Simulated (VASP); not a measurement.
Input of a VASP 6.6.1 run:

Contents of INCAR:

```
  PREC = Accurate
  ENCUT = 520
  EDIFF = 1E-6
  ISMEAR = -1
  SIGMA = 0.1
  LREAL = False
  LASPH = True
  NELM = 100
  ALGO = Normal
  ISIF = 2
  LWAVE = False
  LCHARG = True
  GGA = CA
  LELF = True
  LVHAR = True
  NBANDS = 56
```

File KPOINTS:

```
regular mesh
0
Gamma
  3 3 2
```

Contents of POSCAR:

```
LiHgCO4
1.0
    4.3974530000      0.0541210000      0.0155490000
    0.0541210000      4.4681640000     -0.0588200000
    0.0272480000     -0.1030720000      7.7998950000
Hg O C Li
2 8 2 2
Direct
    0.4905788311      0.9858305918      0.1661593579
    0.9699455994      0.4761840034      0.8412822812
    1.0296110821      0.5377528829      0.2969735108
    0.1812878592      0.2633733763      0.0985807856
    0.8250375827      0.6748130507      0.1421553744
    0.6756654957      0.1314895615      0.8760052915
    0.2150136611      0.7087639529      0.3712388754
    0.6965401838      0.8214532458      0.6345202566
    0.7625232467      0.2608931600      0.4041053452
    0.3360797942      0.1834192621      0.6312414483
    0.5004728783      1.0001273754      0.7434727826
    0.2960013983      0.8270310655      0.8399888000
    0.5180571299      0.4990247361      0.5127496415
    0.0165821477     -0.0067279508      0.5204018036
```

Potentials or basis: VASP PAW LDA potentials, release 64 (Hg, O, C, Li_sv).

The run is started by

```bash
$ cat potpaw_LDA.64/Hg/POTCAR potpaw_LDA.64/O/POTCAR potpaw_LDA.64/C/POTCAR potpaw_LDA.64/Li_sv/POTCAR > POTCAR
$ mpirun -np 1 vasp_std > vasp.out
```

Problem. What does it give for the largest force?

Solution. 3.321 eV/Å.

Problem. What does it give for the band gap on the k mesh?

Solution. 0.15 eV, indirect (least direct gap 0.27 eV).

Forces on the atoms (eV/Å):
```
Hg   1.781 -0.290 -0.126
Hg   0.996  0.924  0.147
O   -0.889 -1.893 -1.807
O   -1.224  0.691 -0.897
O    0.449  0.014  0.601
O   -0.811 -0.023 -1.269
O   -0.144  0.793  1.171
O   -1.087 -0.408  1.069
O    0.260 -0.623 -0.269
O    0.140 -0.520  1.739
C    2.361  1.121 -2.050
C   -1.201 -0.748  1.497
Li  -0.356  0.407  0.386
Li  -0.274  0.556 -0.188
```

Caveat: the k mesh is coarse (spacing up to 0.48 Å⁻¹), so the values aren't converged; spin-orbit coupling is left out, which moves the levels of the heavy elements. LDA gaps usually lie below the measured ones, often by a third to a half.

Time and hardware: the LDA single point behind this (14 atoms in its input) took 88 s on one MPI rank of Intel Xeon 6975P-C (Granite Rapids). The host was shared with other jobs.
